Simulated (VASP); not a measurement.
Computed with PBE GGA, VASP's PBE PAW potentials (set 64) (plane waves; VASP).

VASP ran on this input.

KPOINTS:
```
Automatic mesh
0
Gamma
5 3 1
0 0 0
```

INCAR:
```
SYSTEM = SnTe(110) slab
PREC = Normal
ENCUT = 400
EDIFF = 1E-6
NELM = 100
ALGO = Normal
LREAL = .FALSE.
LASPH = .TRUE.
ISMEAR = 0
SIGMA = 0.05
GGA = PE
LMAXMIX = 4
LWAVE = .FALSE.
LCHARG = .FALSE.
NELMIN = 4
LDIPOL = .TRUE.
IDIPOL = 3
DIPOL = 0.5 0.5 0.5
LVHAR = .TRUE.
LORBIT = 11
```

File POSCAR:
```
SnTe(110) slab
1
    4.5295509394     0.0000000000     0.0000000000
    0.0000000000     6.4057521652     0.0000000000
    0.0000000000     0.0000000000    28.7921785267
Sn Te
6 6
Direct
  0.0000000000   0.0000000000   0.3090611250
  0.5000000000   0.5000000000   0.3685220395
  0.0000000000   0.0000000000   0.4695954076
  0.5000000000   0.5000000000   0.5304045924
  0.0000000000   0.0000000000   0.6314779605
  0.5000000000   0.5000000000   0.6909388750
  0.5000000000   0.0000000000   0.3788180496
  0.0000000000   0.5000000000   0.2986360392
  0.5000000000   0.0000000000   0.5405207971
  0.0000000000   0.5000000000   0.4594792029
  0.5000000000   0.0000000000   0.7013639608
  0.0000000000   0.5000000000   0.6211819504
```

POTCAR, in this order: Sn_d Te (PBE.64 set). Program: vasp_std. Read from the step before: WAVECAR.

Question: What will the output report for the number of irreducible k-points (NKPTS), largest plane-wave count, number of space-group operations, FFT grid (NGX, NGY, NGZ)?

Answer: 
```
Property                                       Result
--------------------------------------  -------------
number of irreducible k-points (NKPTS)              6
largest plane-wave count                        15215
number of space-group operations                    8
FFT grid (NGX, NGY, NGZ)                24 × 32 × 144
```

The cell is a thin slab with vacuum, built from SnTe (rock salt, which distorts at low temperature): (110) face.
